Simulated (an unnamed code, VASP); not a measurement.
# Ru16C (Ru(0001)-c(4x2)-C, fcc site) in two plane-wave programs, part 2 of 2

Wanted: the spread between two codes on one cell, functional and k mesh. The cell is taken from a series of runs on this material, whose earlier steps may have relaxed, scaled, displaced or heated it; both programs get it as it stands.

VASP 6.6.1 and the unnamed code.

So far: The starting structure; the unnamed code: single point, PBE.

### 3. VASP: single point, PBE

Level of this step: PBE; plane waves and PAW (Ru_pv, C) (VASP).

The same cell, functional, mesh and smearing now go to VASP, with its own data sets.

Lines of VASP's logs that name or quote its potential files are left out.

File INCAR:

```
SYSTEM = Ru16C
PREC = Accurate
ENCUT = 520
EDIFF = 1E-06
NELM = 120
ISMEAR = -1
SIGMA = 0.05
LREAL = .FALSE.
ALGO = Normal
GGA = PE
NBANDS = 141
LASPH = .TRUE.
LORBIT = 11
LWAVE = .FALSE.
LCHARG = .FALSE.
ISIF = 2
LDIPOL = .TRUE.
IDIPOL = 3
DIPOL = 0.5 0.5 0.478
LVHAR = .TRUE.
GGA_COMPAT = .FALSE.
NELMDL = -8
KPAR = 4
```

File POSCAR:

```
Ru16C
1.0
    5.4000000000      0.0000000000      0.0000000000
    0.0000000000      4.6765371804      0.0000000000
    0.0000000000      0.0000000000     25.0570087587
Ru C
16 1
Direct
    0.0000000000      0.3333333300      0.3392264449
    0.2500000000      0.8333333300      0.3392264449
    0.5000000000      0.3333333300      0.3392264449
    0.7500000000      0.8333333300      0.3392264449
    0.0000000000      0.0000000000      0.4245678366
    0.2500000000      0.5000000000      0.4245678366
    0.5000000000      0.0000000000      0.4245678366
    0.7500000000      0.5000000000      0.4245678366
    0.9997998970      0.3325842460      0.5107631647
    0.2500000000      0.8352860586      0.5094570713
    0.5002001030      0.3325842460      0.5107631647
    0.7500000000      0.8310477762      0.5084490496
    0.9897609663      0.9927925586      0.5973988314
    0.2500000000      0.5034098100      0.5979530071
    0.5102390337      0.9927925586      0.5973988314
    0.7500000000      0.5082791685      0.5927393694
    0.2500000000      0.1593668819      0.6400700693
```

File KPOINTS:

```
Automatic mesh
0
Gamma
12 14 1
0 0 0
```

Potentials, in the order of the species: Ru_pv and C (PBE family, release 64).

Command:

```bash
> mpirun -np 4 vasp_std
```

Numbers of over 12 decimals in the logs are rounded to 6 here.

Log:

```text
[banner, memory and clock lines left out]
running    4 mpi-ranks, on    1 nodes
 distrk:  each k-point on    1 cores,    4 groups
 distr:  one band on    1 cores,    1 groups

 POSCAR found type information on POSCAR RuC
 POSCAR found :  2 types and      17 ions
|                                                                             |
|               ----> ADVICE to this user running VASP <----                  |
|                                                                             |
|     You have a (more or less) 'large supercell' and for larger cells it     |
|     might be more efficient to use real-space projection operators.         |
|     Therefore, try LREAL= Auto in the INCAR file.                           |
|     Mind: For very accurate calculation, you might also keep the            |
|     reciprocal projection scheme (i.e. LREAL=.FALSE.).                      |
|                                                                             |

 LDA part: xc-table for (Slater+PW92), standard interpolation
 POSCAR, INCAR and KPOINTS ok, starting setup
 FFT: planning ... GRIDC
 FFT: planning ... GRID_SOFT
 FFT: planning ... GRID
 WAVECAR not read
 entering main loop
       N       E                     dE             d eps       ncg     rms          rms(c)
DAV:   1     0.238625238699E+04    0.23863E+04   -0.14152E+05 20000   0.152E+03
DAV:   2    -0.756427586863E+02   -0.24619E+04   -0.23706E+04 17153   0.455E+02
DAV:   3    -0.157121078450E+03   -0.81478E+02   -0.76682E+02 19185   0.793E+01
DAV:   4    -0.160083805554E+03   -0.29627E+01   -0.29238E+01 19200   0.122E+01
DAV:   5    -0.160206165329E+03   -0.12236E+00   -0.12227E+00 20972   0.218E+00
DAV:   6    -0.160209221078E+03   -0.30557E-02   -0.30553E-02 20080   0.326E-01
DAV:   7    -0.160209409238E+03   -0.18816E-03   -0.18816E-03 21094   0.620E-02
DAV:   8    -0.160209423766E+03   -0.14529E-04   -0.14528E-04 17432   0.116E-02    0.503E+01
DAV:   9    -0.164112895761E+03   -0.39035E+01   -0.63055E+01 19828   0.360E+01    0.354E+01
DAV:  10    -0.460283611678E+03   -0.29617E+03   -0.91718E+02 22995   0.126E+02    0.175E+02
DAV:  11    -0.371205383919E+03    0.89078E+02   -0.20782E+02 19739   0.298E+01    0.105E+02
DAV:  12    -0.162264490293E+03    0.20894E+03   -0.11936E+02 19989   0.297E+01    0.375E+01
DAV:  13    -0.152263101780E+03    0.10001E+02   -0.84834E+01 18157   0.335E+01    0.193E+01
DAV:  14    -0.149320481466E+03    0.29426E+01   -0.22601E+01 18995   0.185E+01    0.105E+01
[...]
DAV:  36    -0.147721406658E+03   -0.24358E-04   -0.16720E-06 11911   0.519E-03    0.100E-01
DAV:  37    -0.147721436551E+03   -0.29894E-04   -0.34117E-06 12752   0.573E-03    0.783E-02
DAV:  38    -0.147721460776E+03   -0.24224E-04   -0.19726E-06 12422   0.332E-03    0.609E-02
DAV:  39    -0.147721474768E+03   -0.13992E-04   -0.90113E-07 11259   0.230E-03    0.492E-02
DAV:  40    -0.147721486468E+03   -0.11701E-04   -0.95373E-07 11924   0.205E-03    0.368E-02
DAV:  41    -0.147721492000E+03   -0.55322E-05   -0.41597E-07 10390   0.125E-03    0.290E-02
DAV:  42    -0.147721494805E+03   -0.28041E-05   -0.41340E-07 10519   0.124E-03    0.191E-02
DAV:  43    -0.147721495171E+03   -0.36635E-06   -0.12854E-07  9141   0.741E-04
   1 F= -.14772150E+03 E0= -.14764144E+03  d E =-.160113E+00
```

Parts of OUTCAR (step 3):

```text
ion  position               nearest neighbor table
   1  0.000  0.333  0.339-   5 2.65   6 2.65   8 2.65   4 2.70   2 2.70   2 2.70   4 2.70   3 2.70
                             3 2.70
   2  0.250  0.833  0.339-   6 2.65   5 2.65   7 2.65   3 2.70   1 2.70   1 2.70   3 2.70   4 2.70
                             4 2.70
   3  0.500  0.333  0.339-   7 2.65   6 2.65   8 2.65   4 2.70   2 2.70   2 2.70   4 2.70   1 2.70
                             1 2.70
   4  0.750  0.833  0.339-   8 2.65   7 2.65   5 2.65   3 2.70   1 2.70   1 2.70   3 2.70   2 2.70
                             2 2.70
   5  0.000  0.000  0.425-  12 2.62  10 2.63   1 2.65   2 2.65   4 2.65   9 2.66   8 2.70   6 2.70
                             6 2.70   8 2.70   7 2.70   7 2.70
   6  0.250  0.500  0.425-  10 2.64   2 2.65   3 2.65   1 2.65   9 2.67  11 2.67   7 2.70   5 2.70
                             5 2.70   7 2.70   8 2.70   8 2.70
   7  0.500  0.000  0.425-  12 2.62  10 2.63   3 2.65   2 2.65   4 2.65  11 2.66   8 2.70   6 2.70
                             6 2.70   8 2.70   5 2.70   5 2.70
   8  0.750  0.500  0.425-  12 2.61   4 2.65   1 2.65   3 2.65  11 2.66   9 2.66   7 2.70   5 2.70
                             5 2.70   7 2.70   6 2.70   6 2.70
   9  1.000  0.333  0.511-  16 2.59   5 2.66   8 2.66   6 2.67  10 2.69  14 2.69  13 2.69  12 2.69
                            11 2.70  11 2.70  12 2.71  10 2.71
  10  0.250  0.835  0.509-   5 2.63   7 2.63   6 2.64   9 2.69  11 2.69  12 2.70  12 2.70  14 2.71
                            11 2.71   9 2.71  15 2.72  13 2.72
  11  0.500  0.333  0.511-  16 2.59   7 2.66   8 2.66   6 2.67  10 2.69  14 2.69  15 2.69  12 2.69
                             9 2.70   9 2.70  12 2.71  10 2.71
  12  0.750  0.831  0.508-  16 2.60   8 2.61   5 2.62   7 2.62  15 2.69  13 2.69  11 2.69   9 2.69
                            10 2.70  10 2.70   9 2.71  11 2.71
  13  0.990  0.993  0.597-  17 1.93  15 2.59  16 2.61  14 2.69  12 2.69   9 2.69  10 2.72  16 2.74
                            14 2.77  15 2.81
  14  0.250  0.503  0.598-  17 1.92  15 2.69  13 2.69  11 2.69   9 2.69  16 2.70  16 2.70  10 2.71
                            15 2.77  13 2.77
  15  0.510  0.993  0.597-  17 1.93  13 2.59  16 2.61  14 2.69  12 2.69  11 2.69  10 2.72  16 2.74
                            14 2.77  13 2.81
  16  0.750  0.508  0.593-   9 2.59  11 2.59  12 2.60  13 2.61  15 2.61  14 2.70  14 2.70  15 2.74
                            13 2.74
  17  0.250  0.159  0.640-  14 1.92  13 1.93  15 1.93

  LATTYP: Found a simple orthorhombic cell.
 ALAT       =     4.6765371804
 B/A-ratio  =     1.1547005384
 C/A-ratio  =     5.3580262045

 Subroutine GETGRP returns: Found  2 space group operations
 (whereof  1 operations were pure point group operations)

The static configuration has the point symmetry C_1 .
 The point group associated with its full space group is C_1h.

 Found     56 irreducible k-points:

   k-points           NKPTS =     56   k-points in BZ     NKDIM =     56   number of bands    NBANDS=    141

   dimension x,y,z NGX =    40 NGY =   36 NGZ =  192
   dimension x,y,z NGXF=    80 NGYF=   72 NGZF=  384

   ENCUT  =  520.0 eV  38.22 Ry    6.18 a.u.  10.04  8.70 46.59*2*pi/ulx,y,z

   NELECT =     228.0000    total number of electrons

 k-points in reciprocal lattice and weights: Automatic mesh
   0.00000000  0.00000000  0.00000000       0.006
   0.08333333  0.00000000  0.00000000       0.012
   0.16666667  0.00000000  0.00000000       0.012
   0.25000000  0.00000000  0.00000000       0.012
   0.33333333  0.00000000  0.00000000       0.012
   0.41666667  0.00000000  0.00000000       0.012
   0.50000000  0.00000000  0.00000000       0.006
   0.00000000  0.07142857  0.00000000       0.012
   0.08333333  0.07142857  0.00000000       0.024
[...]
0.41666667  0.50000000  0.00000000       0.012
   0.50000000  0.50000000  0.00000000       0.006

 dipolmoment           0.000000      0.000000      0.052255 electrons x Angstroem

 average (electrostatic) potential at core
       1 -78.5853       2 -78.5918       3 -78.5853       4 -78.5854       5 -79.0521
       6 -79.0375       7 -79.0521       8 -79.0858       9 -79.0271      10 -78.9226
      11 -79.0271      12 -78.9371      13 -78.7723      14 -78.7709      15 -78.7723
      16 -78.6252      17 -54.1252

 E-fermi :   1.1563

 k-point     1 :       0.0000    0.0000    0.0000
  band No.  band energies     occupation
    ...
    108       0.4418      2.00000
    109       0.6742      1.99987
    110       0.8216      1.99753
    111       1.0795      1.64545
    112       1.1599      0.96412
    113       1.2647      0.20539
    114       1.2782      0.16063
    115       1.3883      0.01914
    116       1.3987      0.01558
    117       1.6454      0.00011
    ...

 k-point     2 :       0.0833    0.0000    0.0000
  band No.  band energies     occupation
    ...
    108       0.4322      2.00000
    109       0.6644      1.99989
    110       0.7823      1.99887
    111       0.9535      1.96596
    112       1.1742      0.82223
    113       1.2600      0.22325
    114       1.2776      0.16242
    115       1.3160      0.07879
    116       1.4715      0.00365
    117       1.5412      0.00091
    ...

 k-point     3 :       0.1667    0.0000    0.0000
  band No.  band energies     occupation
    ...
    110       0.6686      1.99988
    111       0.8647      1.99415
    112       1.0318      1.84686
    113       1.0834      1.62214
    114       1.1178      1.36709
    115       1.3583      0.03460
    116       1.4288      0.00855
    117       1.5661      0.00055
    118       1.6197      0.00019
    119       1.6931      0.00004
    ...

  Total       -1.5185079     -1.5443733     -4.7931380      0.0000000      0.0848600      0.0000000
  in kB       -3.8448577     -3.9103488    -12.1362115      0.0000000      0.2148652      0.0000000
  external PRESSURE =      -6.6304727 kB  Pullay stress =       0.0000000 kB

  energy-cutoff  :      520.00
  volume of cell :      632.77
      direct lattice vectors                 reciprocal lattice vectors
     5.400000000  0.000000000  0.000000000     0.185185185  0.000000000  0.000000000
     0.000000000  4.676537180  0.000000000     0.000000000  0.213833433  0.000000000
     0.000000000  0.000000000 25.057008759     0.000000000  0.000000000  0.039908994

 POSITION                                       TOTAL-FORCE (eV/Angst)
 -----------------------------------------------------------------------------------
      0.00000      1.55885      8.50000        -0.014852      0.009840      0.625204
      1.35000      3.89711      8.50000         0.000000     -0.028811      0.393347
      2.70000      1.55885      8.50000         0.014852      0.009840      0.625204
      4.05000      3.89711      8.50000         0.000000     -0.003331      0.495143
      0.00000      0.00000     10.63840        -0.014790      0.078164     -0.542208
      1.35000      2.33827     10.63840         0.000000     -0.017813     -0.412049
      2.70000      0.00000     10.63840         0.014790      0.078164     -0.542208
      4.05000      2.33827     10.63840         0.000000     -0.153427     -0.595077
      5.39892      1.55534     12.79820        -0.009719      0.021688     -0.035125
      1.35000      3.90625     12.76547         0.000000      0.002675     -0.000352
      2.70108      1.55534     12.79820         0.009719      0.021688     -0.035125
      4.05000      3.88643     12.74021         0.000000     -0.010194      0.005281
      5.34471      4.64283     14.96903        -0.039118     -0.058455     -0.010078
      1.35000      2.35421     14.98291         0.000000      0.056919     -0.007176
      2.75529      4.64283     14.96903         0.039118     -0.058455     -0.010078
      4.05000      2.37699     14.85228         0.000000      0.032315      0.003507
      1.35000      0.74529     16.03824         0.000000      0.019194      0.041791
 -----------------------------------------------------------------------------------
    total drift:                                0.000000     -0.000197      0.003301

  FREE ENERGIE OF THE ION-ELECTRON SYSTEM (eV)
  ---------------------------------------------------
  free  energy   TOTEN  =      -147.7214951710 eV

  energy  without entropy=     -147.5613819123  energy(sigma->0) =     -147.64143854

 vacuum level on the upper side and lower side of the slab         6.584         6.208

 total charge
# of ion       s       p       d       tot
------------------------------------------
    1        0.388   6.217   5.938  12.543
    2        0.387   6.216   5.937  12.541
    3        0.388   6.217   5.938  12.543
    4        0.388   6.215   5.939  12.543
    5        0.406   6.316   5.942  12.664
    6        0.403   6.313   5.938  12.654
    7        0.406   6.316   5.942  12.664
    8        0.405   6.315   5.936  12.656
    9        0.402   6.312   5.937  12.651
   10        0.398   6.302   5.952  12.653
   11        0.402   6.312   5.937  12.651
   12        0.410   6.312   5.978  12.700
   13        0.404   6.295   6.013  12.712
   14        0.391   6.283   6.008  12.682
   15        0.404   6.295   6.013  12.712
   16        0.401   6.228   5.982  12.611
   17        0.947   1.382   0.000   2.330
--------------------------------------------------
tot          7.330 101.846  95.332 204.509

[... 3 further parts left out ...]
```

### 4. Side by side

Known differences besides the potentials themselves: the data sets hold 260 valence electrons in the unnamed code (on its default PAW (the set named soft_2) files) and 228 in VASP; the cutoff is 420 eV in the unnamed code and 520 eV in VASP. Total energies have different zeros and are not compared.

The two programs side by side:

| quantity | unnamed code | VASP | difference |
| --- | --- | --- | --- |
| work function, lower of the two faces (eV) | 5.05 | 5.05 | 0.00 |
| work function, higher of the two faces (eV) | 5.43 | 5.43 | 0.00 |

Where the cell holds vacuum, a pressure given here is an average over it and none of the material.

### 5. What came out

| Property | Result |
| --- | --- |
| difference in work function, lower of the two faces (single point, PBE) | 0.0031 eV |

What this shows: The difference in work function, lower of the two faces is 0.0031 eV (single point, PBE). The data sets hold unlike numbers of valence electrons (260 in the unnamed code and 228 in VASP), so part of the differences may come from the potentials. How closely two codes agree says nothing of how well the functional describes the real material.

[Lines on the potential files, build, host, timing and source positions are cut from VASP's logs without a mark.]

[Logs are printed without paths, hosts, clocks, repeated set-up lines and the standing remarks that a program may print on its own settings, such as how far it seeks lower states.]

[Hosts, paths, dates, database ids (printed as entryN), source tags and the programs' standing remarks are cut or masked in the printed files.]

[VASP runs that did not converge can be left out without a line of their own.]
